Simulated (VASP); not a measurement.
# Zr12HF in VASP: single point with PBE

Aim: the single point of Zr12HF with PBE.

All numbers are computed with VASP 6.6.1; they aren't measurements. Logs are shortened: lines on timing, memory, paths and dates and some standing lists are left out, and cuts for length are marked.

### 1 The cell of the first run

The cell holds a slab with vacuum, 14 atoms: a = 6.460 Å, b = 6.460 Å, c = 18.145 Å, α = 90.00°, β = 90.00°, γ = 60.00°.

### 2 Single point, PBE

File INCAR:

```
SYSTEM = Zr12HF
PREC = Accurate
ENCUT = 520
EDIFF = 1E-6
ISMEAR = -1
SIGMA = 0.05
LREAL = .False.
LASPH = .True.
NELM = 100
ALGO = Normal
ISIF = 2
LWAVE = .False.
LCHARG = .False.
GGA = PE
NBANDS = 89
```

File KPOINTS:

```
Automatic mesh
0
Gamma
  3 3 1
  0 0 0
```

File POSCAR:

```
Zr12HF
1.0
    6.4600000000      0.0000000000      0.0000000000
    3.2300000000      5.5945240000      0.0000000000
    0.0000000000      0.0000000000     18.1453900000
Zr F H
12 1 1
Direct
    0.0000000000      0.0000000000      0.0551104165
    0.5000000000      0.0000000000      0.0551104165
    0.0000000000      0.5000000000      0.0551104165
    0.5000000000      0.5000000000      0.0551104165
   -0.1673610734      0.3395057381      0.1911170275
    0.3329969865      0.3336521570      0.1926045128
   -0.1677224856      0.8329688102      0.1891776369
    0.3388357344      0.8332805436      0.1910670975
   -0.0065776987     -0.0062718473      0.3253976905
    0.4914185896      0.0039860406      0.3341855976
    0.0033402907      0.4920788614      0.3342289695
    0.4934869893      0.4941628635      0.3322638973
   -0.3392277531      0.6608208312      0.4019866203
    0.2478389200      0.2483744819      0.4067329498
```

Potentials or basis: VASP PAW PBE potentials, release 64 (Zr_sv, F, H).

Launch:

```bash
$ cat potpaw_PBE.64/Zr_sv/POTCAR potpaw_PBE.64/F/POTCAR potpaw_PBE.64/H/POTCAR > POTCAR
$ mpirun -np 1 vasp_std > vasp.out
```

OUTCAR:

```text
SYSTEM = Zr12HF
   PREC = Accurate
   ENCUT = 520
   EDIFF = 1E-6
   ISMEAR = -1
   LREAL = .False.
   LASPH = .True.
   NELM = 100
   ISIF = 2
   GGA = PE

 ion  position               nearest neighbor table
   1  0.000  0.000  0.055-   7 3.07   8 3.11   5 3.11   3 3.23   3 3.23   4 3.23   4 3.23   2 3.23
                             2 3.23
   2  0.500  0.000  0.055-   7 3.06   8 3.07   6 3.12   4 3.23   3 3.23   4 3.23   3 3.23   1 3.23
                             1 3.23
   3  0.000  0.500  0.055-   7 3.06   5 3.07   6 3.11   1 3.23   1 3.23   2 3.23   2 3.23   4 3.23
                             4 3.23
   4  0.500  0.500  0.055-   5 3.09   8 3.09   6 3.11   2 3.23   1 3.23   2 3.23   1 3.23   3 3.23
                             3 3.23
   5  0.833  0.340  0.191-   3 3.07   4 3.09   9 3.11   1 3.11  11 3.17   7 3.19  12 3.19   8 3.19
                             6 3.21   6 3.25   8 3.27   7 3.27
   6  0.333  0.334  0.193-  12 3.11   3 3.11   4 3.11   2 3.12  10 3.16  11 3.16   5 3.21   8 3.21
                             7 3.23   7 3.23   8 3.25   5 3.25
   7  0.832  0.833  0.189-   9 3.06   2 3.06   3 3.06   1 3.07   5 3.19   8 3.19   6 3.23   6 3.23
                            10 3.25  11 3.25   8 3.27   5 3.27
   8  0.339  0.833  0.191-   2 3.07   4 3.09   1 3.11   9 3.11  10 3.17   7 3.19  12 3.19   5 3.19
                             6 3.21   6 3.25   5 3.27   7 3.27
   9  0.993  0.994  0.325-   7 3.06   8 3.11   5 3.11  11 3.21  10 3.21  12 3.23  12 3.23  10 3.25
                            11 3.26
  10  0.491  0.004  0.334-  14 2.05  13 2.28  11 3.15   6 3.16   8 3.17  12 3.17   9 3.21   7 3.25
                             9 3.25  12 3.29  11 3.31
  11  0.003  0.492  0.334-  14 2.05  13 2.28  10 3.15   6 3.16   5 3.17  12 3.17   9 3.21   7 3.25
                             9 3.26  12 3.29  10 3.31
  12  0.493  0.494  0.332-  13 2.26   6 3.11  11 3.17  10 3.17   5 3.19   8 3.19   9 3.23   9 3.23
                            10 3.29  11 3.29
  13  0.661  0.661  0.402-  12 2.26  11 2.28  10 2.28
  14  0.248  0.248  0.407-  10 2.05  11 2.05

  LATTYP: Found a hexagonal cell.
 ALAT       =     6.4599999061
 C/A-ratio  =     2.8088839418

  Lattice vectors:

 A1 = (  -3.2300000000,  -5.5945240000,   0.0000000000)
 A2 = (   6.4600000000,   0.0000000000,   0.0000000000)
 A3 = (   0.0000000000,   0.0000000000,  18.1453900000)

Analysis of symmetry for initial positions (statically):
=====================================================================
 Subroutine PRICEL returns:
 Original cell was already a primitive cell.

 Routine SETGRP: Setting up the symmetry group for a
 hexagonal supercell.

 Subroutine GETGRP returns: Found  1 space group operations
 (whereof  1 operations were pure point group operations)
 out of a pool of 24 trial point group operations.

The static configuration has the point symmetry C_1 .

Analysis of symmetry for dynamics (positions and initial velocities):
=====================================================================
 Subroutine PRICEL returns:
 Original cell was already a primitive cell.

 Routine SETGRP: Setting up the symmetry group for a
 hexagonal supercell.

 Subroutine GETGRP returns: Found  1 space group operations
 (whereof  1 operations were pure point group operations)
 out of a pool of 24 trial point group operations.

The dynamic configuration has the point symmetry C_1 .

 Subroutine INISYM returns: Found  1 space group operations
 (whereof  1 operations are pure point group operations),
 and found     1 'primitive' translations

----------------------------------------------------------------------------------------

                                     Primitive cell

  volume of cell :     655.7857

  direct lattice vectors                    reciprocal lattice vectors
     6.460000000  0.000000000  0.000000000     0.154798762 -0.089373108  0.000000000
     3.230000000  5.594524000  0.000000000     0.000000000  0.178746217  0.000000000
     0.000000000  0.000000000 18.145390000     0.000000000  0.000000000  0.055110416

  length of vectors
     6.460000000  6.459999906 18.145390000     0.178746214  0.178746217  0.055110416

  position of ions in fractional coordinates (direct lattice)
[... 36 lines left out ...]
Automatic generation of k-mesh.
 Grid dimensions read from file:
 generate k-points for:    3    3    1

 Generating k-lattice:

  Cartesian coordinates                     Fractional coordinates (reciprocal lattice)
     0.051599587 -0.029791036  0.000000000     0.333333333  0.000000000  0.000000000
     0.000000000  0.059582072  0.000000000     0.000000000  0.333333333  0.000000000
     0.000000000  0.000000000  0.055110416     0.000000000  0.000000000  1.000000000

  Length of vectors
     0.059582071  0.059582072  0.055110416

  Shift w.r.t. Gamma in fractional coordinates (k-lattice)
     0.000000000  0.000000000  0.000000000

 Subroutine IBZKPT returns following result:
 ===========================================

 Found      5 irreducible k-points:

 Following reciprocal coordinates:
            Coordinates               Weight
  0.000000  0.000000  0.000000      1.000000
  0.333333  0.000000  0.000000      2.000000
  0.333333  0.333333  0.000000      2.000000
  0.000000  0.333333  0.000000      2.000000
 -0.333333  0.333333  0.000000      2.000000
   k-points           NKPTS =      5   k-points in BZ     NKDIM =      5   number of bands    NBANDS=     89
   number of dos      NEDOS =    301   number of ions     NIONS =     14
   total plane-waves  NPLWV = 322560
   dimension x,y,z NGX =    48 NGY =   48 NGZ =  140
   dimension x,y,z NGXF=    96 NGYF=   96 NGZF=  280
   ions per type =              12   1   1
   NGX,Y,Z   is equivalent  to a cutoff of  12.35, 12.35, 12.83 a.u.
   NGXF,Y,Z  is equivalent  to a cutoff of  24.71, 24.71, 25.65 a.u.
 SYSTEM =  Zr12HF
   PREC   = accura    normal or accurate (medium, high low for compatibility)
   ISTART =      0    job   : 0-new  1-cont  2-samecut
   ICHARG =      2    charge: 1-file 2-atom 10-const
   ISPIN  =      1    spin polarized calculation?
   LNONCOLLINEAR =      F non collinear calculations
   LSORBIT =      F    spin-orbit coupling
   LASPH  =      T    aspherical Exc in radial PAW
   ENCUT  =  520.0 eV  38.22 Ry    6.18 a.u.  12.01 12.01 33.74*2*pi/ulx,y,z
   NELM   =    100;   NELMIN=  2; NELMDL= -5     # of ELM steps
   EDIFF  = 0.1E-05   stopping-criterion for ELM
   LREAL  =      F    real-space projection
   EDIFFG = 0.1E-04   stopping-criterion for IOM
   NSW    =      0    number of steps for IOM
   IBRION =     -1    ionic relax: 0-MD 1-quasi-New 2-CG
   NFREE  =      0    steps in history (QN), initial steepest desc. (CG)
   ISIF   =      2    stress and relaxation
   ISYM   =      2    0-nonsym 1-usesym 2-fastsym
   POTIM  = 0.5000    time-step for ionic-motion
   TEBEG  =    0.0;   TEEND  =   0.0 temperature during run
   PSTRESS=    0.0 pullay stress
   NELECT =     152.0000    total number of electrons
   NUPDOWN=      -1.0000    fix difference up-down
   EMIN   =  10.00;   EMAX   =-10.00  energy-range for DOS
   EFERMI =   0.00;   METHOD = LEGACY
   ISMEAR =    -1;   SIGMA  =   0.05  broadening in eV -4-tet -1-fermi 0-gaus
   EFERMI_NEDOS =   21; number of points for ismear=-14 and -15
   IALGO  =     38    algorithm
   IMIX   =      4    mixing-type and parameters
     AMIX     =   0.40;   BMIX     =  1.00
     AMIX_MAG =   1.60;   BMIX_MAG =  1.00
  volume/ion in A,a.u.               =      46.84       316.10
  Fermi-wavevector in a.u.,A,eV,Ry     =   1.005623  1.900353 13.759278  1.011278
  Thomas-Fermi vector in A             =   2.138314
   LORBIT       =      0    0 simple, 1 ext, 2 COOP (PROOUT), +10 PAW based schemes
   GGA     = PE    functional components
   LHFCALC =     F    Hartree Fock is set to
   AEXX    =    0.0000 exact exchange contribution
   IVDW    =     0    specifies the selected vdW correction
   LEPSILON=     F    determine dielectric tensor
   LRPA    =     F    only Hartree local field effects (RPA)
 non-spin polarized calculation
  energy-cutoff  :      520.00
  volume of cell :      655.79
 maximum number of plane-waves:     17688
   NGX = 25   NGY = 25   NGZ = 67

 number of electron     151.9999994 magnetization

 Free energy of the ion-electron system (eV)
  ---------------------------------------------------
  ext. energy  EPLUGINS =         0.00000000
  ---------------------------------------------------
  free energy    TOTEN  =      -106.34176266 eV

  energy without entropy =     -106.21176199  energy(sigma->0) =     -106.27676232

 E-fermi :   1.7012     XC(G=0):  -5.8555

 val. band max:        1.6825654966   @ k =   0.0000   0.0000   0.0000
 cond. band min:       1.7342275097   @ k =  -0.3333   0.3333   0.0000
 fundamental gap:      0.0516620131
 Fermi energy:         1.7011732332

 k-point     1 :       0.0000    0.0000    0.0000
  band No.  band energies     occupation
      1     -47.3446      2.00000
      2     -47.2503      2.00000
      3     -47.2359      2.00000
      4     -47.1913      2.00000
      5     -47.1715      2.00000
      6     -47.1693      2.00000
[... 444 lines left out ...]
     87       2.7124      0.00000
     88       2.7157      0.00000
 [bands above 88 left out]

------------------------ aborting loop because EDIFF is reached ----------------------------------------

  FORCE on cell =-STRESS in cart. coord.  units (eV):
  Direction    XX          YY          ZZ          XY          YZ          ZX
  --------------------------------------------------------------------------------------
  -------------------------------------------------------------------------------------
  Total       -5.8866909     -6.8709889     -0.0287416      0.8126108      0.1500202      0.2868551
  in kB      -14.3820187    -16.7867980     -0.0702198      1.9853233      0.3665205      0.7008277
  external PRESSURE =     -10.4130122 kB  Pullay stress =       0.0000000 kB

 VOLUME and BASIS-vectors are now :
 -----------------------------------------------------------------------------
  energy-cutoff  :      520.00
  volume of cell :      655.79
      direct lattice vectors                 reciprocal lattice vectors
     6.460000000  0.000000000  0.000000000     0.154798762 -0.089373108  0.000000000
     3.230000000  5.594524000  0.000000000     0.000000000  0.178746217  0.000000000
     0.000000000  0.000000000 18.145390000     0.000000000  0.000000000  0.055110416

 POSITION                                       TOTAL-FORCE (eV/Angst)
 -----------------------------------------------------------------------------------
      0.00000      0.00000      1.00000        -0.014432     -0.005293     -0.020566
      3.23000      0.00000      1.00000        -0.000574      0.009531     -0.004988
      1.61500      2.79726      1.00000         0.006301     -0.002280     -0.001506
      4.84500      2.79726      1.00000        -0.032614     -0.018390      0.011260
      6.47545      1.89937      3.46789        -0.003372     -0.000711     -0.007117
      3.22886      1.86662      3.49488        -0.000072     -0.000531      0.006129
      8.06700      4.66006      3.43270        -0.000354     -0.002226      0.001287
      4.88038      4.66181      3.46699         0.000006     -0.004327     -0.005955
      9.62725      5.55944      5.90447         0.002464      0.002968      0.000320
      3.18744      0.02230      6.06393        -0.001176      0.016117     -0.003116
      1.61099      2.75295      6.06472         0.017335     -0.014236     -0.007073
      4.78407      2.76461      6.02906        -0.024545     -0.016371     -0.006674
      6.40304      3.69698      7.29420         0.000567      0.006928      0.032994
      2.40329      1.38954      7.38033         0.050464      0.028822      0.005006
 -----------------------------------------------------------------------------------
    total drift:                                0.000069      0.000079      0.000256

  FREE ENERGIE OF THE ION-ELECTRON SYSTEM (eV)
  ---------------------------------------------------
  free  energy   TOTEN  =      -106.3417626634 eV

  energy  without entropy=     -106.2117619858  energy(sigma->0) =     -106.27676232
```

Wall time 19 min (1 thread of Intel Xeon 8259CL, shared host); peak memory 0.76 GiB.

Results:

```yaml
Free_energy: -106.3418 eV
Largest_force: 0.058 eV/Å
Band_gap_on_the_k_mesh: zero (bands 76 and 77 overlap by 0.88 eV)
```

Forces in eV/Å, atoms in the order of the input:
```
Zr  -0.014 -0.005 -0.021
Zr  -0.001  0.010 -0.005
Zr   0.006 -0.002 -0.002
Zr  -0.033 -0.018  0.011
Zr  -0.003 -0.001 -0.007
Zr   0.000 -0.001  0.006
Zr   0.000 -0.002  0.001
Zr   0.000 -0.004 -0.006
Zr   0.002  0.003  0.000
Zr  -0.001  0.016 -0.003
Zr   0.017 -0.014 -0.007
Zr  -0.025 -0.016 -0.007
F    0.001  0.007  0.033
H    0.050  0.029  0.005
```

Caveat: the k points lie up to 0.37 Å⁻¹ apart, too coarse for converged energies and pressures of a metal; there is no dipole correction, which matters where the two faces differ.

The gap in the log of VASP goes by the Fermi energy; the results here count the filled bands.